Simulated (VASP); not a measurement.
# LaTeF (P4/nmm) in VASP: single point with LDA

Aim: the single point of LaTeF with LDA.

All numbers are computed with VASP 6.6.1; they aren't measurements. Logs are shortened: lines on timing, memory, paths and dates and some standing lists are left out, and cuts for length are marked.

### 1 The cell of the first run

The structure is tetragonal, space group P4/nmm (No. 129). The conventional cell has a = 4.230 Å, b = 4.230 Å, c = 7.392 Å, α = 90.00°, β = 90.00°, γ = 90.00°. La (site symmetry 4mm) has 4 F at 2.56 Å and 5 Te at 3.22 to 3.33 Å within 3.4 Å. Within 4.2 Å of Te (site symmetry 4mm) lie 6 La at 3.22 to 4.06 Å and 4 F at 3.37 Å and 4 Te at 3.68 Å. F (site symmetry -4m2) has 4 La at 2.56 Å and 4 F at 2.99 Å and 4 Te at 3.37 Å within 3.4 Å.

### 2 Single point, LDA

Input file INCAR:

```
SYSTEM = LaTeF
PREC = Accurate
ENCUT = 520
EDIFF = 1E-6
ISMEAR = 0
SIGMA = 0.01
LREAL = .False.
LASPH = .True.
NELM = 100
ALGO = Normal
ISIF = 2
LWAVE = .False.
LCHARG = .False.
NBANDS = 33
```

Input file KPOINTS:

```
regular mesh
0
Gamma
  6 6 4
  0 0 0
```

Input file POSCAR:

```
LaTeF
1.0
    4.2303214829      0.0000000000      0.0000000000
    0.0000000000      4.2303214829      0.0000000000
    0.0000000000      0.0000000000      7.3924026591
La Te F
2 2 2
Direct
    0.0000000000      0.5000000000      0.8053834956
    0.5000000000      0.0000000000      0.1946165044
    0.5000000000      0.0000000000      0.6450117617
    0.0000000000      0.5000000000      0.3549882383
    0.5000000000      0.5000000000      0.0000000000
    0.0000000000      0.0000000000      0.0000000000
```

Potentials or basis: VASP PAW LDA potentials, release 64 (La, Te, F).

Command:

```
> cat potpaw_LDA.64/La/POTCAR potpaw_LDA.64/Te/POTCAR potpaw_LDA.64/F/POTCAR > POTCAR
> mpirun -np 1 vasp_std > vasp.out
```

OUTCAR:

```text
SYSTEM = LaTeF
   PREC = Accurate
   ENCUT = 520
   EDIFF = 1E-6
   ISMEAR = 0
   LREAL = .False.
   LASPH = .True.
   NELM = 100
   ISIF = 2

 ion  position               nearest neighbor table
   1  0.000  0.500  0.805-   5 2.56   6 2.56   6 2.56   5 2.56   3 3.22   3 3.22   3 3.22   3 3.22
                             4 3.33
   2  0.500  0.000  0.195-   5 2.56   6 2.56   5 2.56   6 2.56   4 3.22   4 3.22   4 3.22   4 3.22
                             3 3.33
   3  0.500  0.000  0.645-   1 3.22   1 3.22   1 3.22   1 3.22   2 3.33   4 3.68   4 3.68   4 3.68
                             4 3.68
   4  0.000  0.500  0.355-   2 3.22   2 3.22   2 3.22   2 3.22   1 3.33   3 3.68   3 3.68   3 3.68
                             3 3.68
   5  0.500  0.500  0.000-   1 2.56   2 2.56   2 2.56   1 2.56
   6  0.000  0.000  0.000-   1 2.56   2 2.56   1 2.56   2 2.56

  LATTYP: Found a simple tetragonal cell.
 ALAT       =     4.2303214829
 C/A-ratio  =     1.7474801121

  Lattice vectors:

 A1 = (   4.2303214829,   0.0000000000,   0.0000000000)
 A2 = (   0.0000000000,   4.2303214829,   0.0000000000)
 A3 = (   0.0000000000,   0.0000000000,   7.3924026591)

Analysis of symmetry for initial positions (statically):
=====================================================================
 Subroutine PRICEL returns:
 Original cell was already a primitive cell.

 Routine SETGRP: Setting up the symmetry group for a
 simple tetragonal supercell.

 Subroutine GETGRP returns: Found 16 space group operations
 (whereof  8 operations were pure point group operations)
 out of a pool of 16 trial point group operations.

The static configuration has the point symmetry D_2d.
 The point group associated with its full space group is D_4h.

Analysis of symmetry for dynamics (positions and initial velocities):
=====================================================================
 Subroutine PRICEL returns:
 Original cell was already a primitive cell.

 Routine SETGRP: Setting up the symmetry group for a
 simple tetragonal supercell.

 Subroutine GETGRP returns: Found 16 space group operations
 (whereof  8 operations were pure point group operations)
 out of a pool of 16 trial point group operations.

The dynamic configuration has the point symmetry D_2d.
 The point group associated with its full space group is D_4h.

 Subroutine INISYM returns: Found 16 space group operations
 (whereof  8 operations are pure point group operations),
 and found     1 'primitive' translations

[... 104 lines left out ...]
   EDIFFG = 0.1E-04   stopping-criterion for IOM
   NSW    =      0    number of steps for IOM
   IBRION =     -1    ionic relax: 0-MD 1-quasi-New 2-CG
   NFREE  =      0    steps in history (QN), initial steepest desc. (CG)
   ISIF   =      2    stress and relaxation
   ISYM   =      2    0-nonsym 1-usesym 2-fastsym
   POTIM  = 0.5000    time-step for ionic-motion
   TEBEG  =    0.0;   TEEND  =   0.0 temperature during run
   PSTRESS=    0.0 pullay stress
   NELECT =      48.0000    total number of electrons
   NUPDOWN=      -1.0000    fix difference up-down
   EMIN   =  10.00;   EMAX   =-10.00  energy-range for DOS
   EFERMI =   0.00;   METHOD = LEGACY
   ISMEAR =     0;   SIGMA  =   0.01  broadening in eV -4-tet -1-fermi 0-gaus
   EFERMI_NEDOS =   21; number of points for ismear=-14 and -15
   IALGO  =     38    algorithm
   IMIX   =      4    mixing-type and parameters
     AMIX     =   0.40;   BMIX     =  1.00
     AMIX_MAG =   1.60;   BMIX_MAG =  1.00
  volume/ion in A,a.u.               =      22.05       148.79
  Fermi-wavevector in a.u.,A,eV,Ry     =   1.167646  2.206531 18.550139  1.363397
  Thomas-Fermi vector in A             =   2.304143
   LORBIT       =      0    0 simple, 1 ext, 2 COOP (PROOUT), +10 PAW based schemes
   GGA     = CA    functional components
   LHFCALC =     F    Hartree Fock is set to
   AEXX    =    0.0000 exact exchange contribution
   IVDW    =     0    specifies the selected vdW correction
   LEPSILON=     F    determine dielectric tensor
   LRPA    =     F    only Hartree local field effects (RPA)
 non-spin polarized calculation
 Gauss-broadening in eV      SIGMA  =   0.01
  energy-cutoff  :      520.00
  volume of cell :      132.29
 maximum number of plane-waves:      3587
 NGX is ok and might be reduce to    32
   NGX = 15   NGY = 15   NGZ = 27

 number of electron      47.9999973 magnetization

 Free energy of the ion-electron system (eV)
  ---------------------------------------------------
  ext. energy  EPLUGINS =         0.00000000
  ---------------------------------------------------
  free energy    TOTEN  =       -40.05060362 eV

  energy without entropy =      -40.05060362  energy(sigma->0) =      -40.05060362

 E-fermi :   8.0744     XC(G=0): -10.5525

 val. band max:        8.0225287928   @ k =   0.0000   0.0000   0.0000
 cond. band min:       8.4596767506   @ k =   0.0000   0.0000   0.0000
 fundamental gap:      0.4371479577
 Fermi energy:         8.0744200565

 k-point     1 :       0.0000    0.0000    0.0000
  band No.  band energies     occupation
      1     -24.6198      2.00000
      2     -24.5128      2.00000
      3     -16.7472      2.00000
      4     -16.5033      2.00000
      5      -8.4265      2.00000
      6      -8.4265      2.00000
[... 853 lines left out ...]
     32      10.0644      0.00000
     33      10.1059      0.00000

 [... further k-points ...]

------------------------ aborting loop because EDIFF is reached ----------------------------------------

  FORCE on cell =-STRESS in cart. coord.  units (eV):
  Direction    XX          YY          ZZ          XY          YZ          ZX
  --------------------------------------------------------------------------------------
  -------------------------------------------------------------------------------------
  Total        0.0085060      0.0085060      0.0037995      0.0000000      0.0000000      0.0000000
  in kB        0.1030161      0.1030161      0.0460155      0.0000000      0.0000000      0.0000000
  external PRESSURE =       0.0840159 kB  Pullay stress =       0.0000000 kB

 VOLUME and BASIS-vectors are now :
 -----------------------------------------------------------------------------
  energy-cutoff  :      520.00
  volume of cell :      132.29
      direct lattice vectors                 reciprocal lattice vectors
     4.230321483  0.000000000  0.000000000     0.236388654  0.000000000  0.000000000
     0.000000000  4.230321483  0.000000000     0.000000000  0.236388654  0.000000000
     0.000000000  0.000000000  7.392402659     0.000000000  0.000000000  0.135274017

 POSITION                                       TOTAL-FORCE (eV/Angst)
 -----------------------------------------------------------------------------------
      0.00000      2.11516      5.95372        -0.000000     -0.000000     -0.001685
      2.11516      0.00000      1.43868        -0.000000      0.000000      0.001685
      2.11516      0.00000      4.76819        -0.000000      0.000000     -0.012065
      0.00000      2.11516      2.62422        -0.000000      0.000000      0.012065
      2.11516      2.11516      0.00000         0.000000      0.000000      0.000000
      0.00000      0.00000      0.00000        -0.000000     -0.000000      0.000000
 -----------------------------------------------------------------------------------
    total drift:                                0.000000     -0.000000     -0.000000

  FREE ENERGIE OF THE ION-ELECTRON SYSTEM (eV)
  ---------------------------------------------------
  free  energy   TOTEN  =       -40.0506036160 eV

  energy  without entropy=      -40.0506036160  energy(sigma->0) =      -40.05060362
```

stdout:

```text
POSCAR found type information on POSCAR LaTeF
 POSCAR found :  3 types and       6 ions
 scaLAPACK will be used
 LDA part: xc-table for (Slater(with rela. corr.)+CA(PZ))
 , standard interpolation
 POSCAR, INCAR and KPOINTS ok, starting setup
 FFT: planning ... GRIDC
 FFT: planning ... GRID_SOFT
 FFT: planning ... GRID
 WAVECAR not read
 entering main loop
```

Run time: 1.8 min. Hardware: 1 thread of AMD EPYC 7R43 (Zen 3), shared host; peak memory 0.24 GiB.

What came out:

| Quantity | Value |
| --- | --- |
| Free energy | -40.0506 eV |
| Pressure | 0.0 GPa |
| Largest force | 0.012 eV/Å |
| Band gap on the k mesh | 0.44 eV, direct |

Forces in eV/Å, atoms in the order of the input:
```
La   0.000  0.000 -0.002
La   0.000  0.000  0.002
Te   0.000  0.000 -0.012
Te   0.000  0.000  0.012
F    0.000  0.000  0.000
F    0.000  0.000  0.000
```

Levels at points of the mesh, in eV from the valence-band top:
```tsv
k point	band 20	band 21	band 22	band 23	band 24	band 25	band 26	band 27	band 28	band 29
(0.00, 0.00, 0.00)	-1.81	-1.81	-0.38	0.00	0.00	0.44	1.41	1.79	1.83	1.92
(0.50, 0.00, 0.00)	-3.07	-1.71	-1.71	-1.16	-1.16	1.62	1.62	1.97	1.97	1.98
(0.50, 0.50, 0.00)	-3.65	-1.95	-1.95	-1.32	-1.32	1.78	1.78	1.89	1.89	1.96
(0.00, 0.00, 0.50)	-1.73	-1.73	-1.24	-0.12	-0.12	0.88	0.97	1.84	1.91	1.91
(0.50, 0.00, 0.50)	-3.30	-1.66	-1.66	-1.20	-1.20	1.76	1.76	1.96	1.96	1.99
(0.50, 0.50, 0.50)	-3.66	-2.01	-2.01	-1.29	-1.29	1.85	1.85	1.87	1.87	1.90
```

Caveat: spin-orbit coupling is left out, which moves the levels of the heavy elements. Expect the measured gap to be larger: semilocal functionals such as LDA lack the derivative discontinuity.
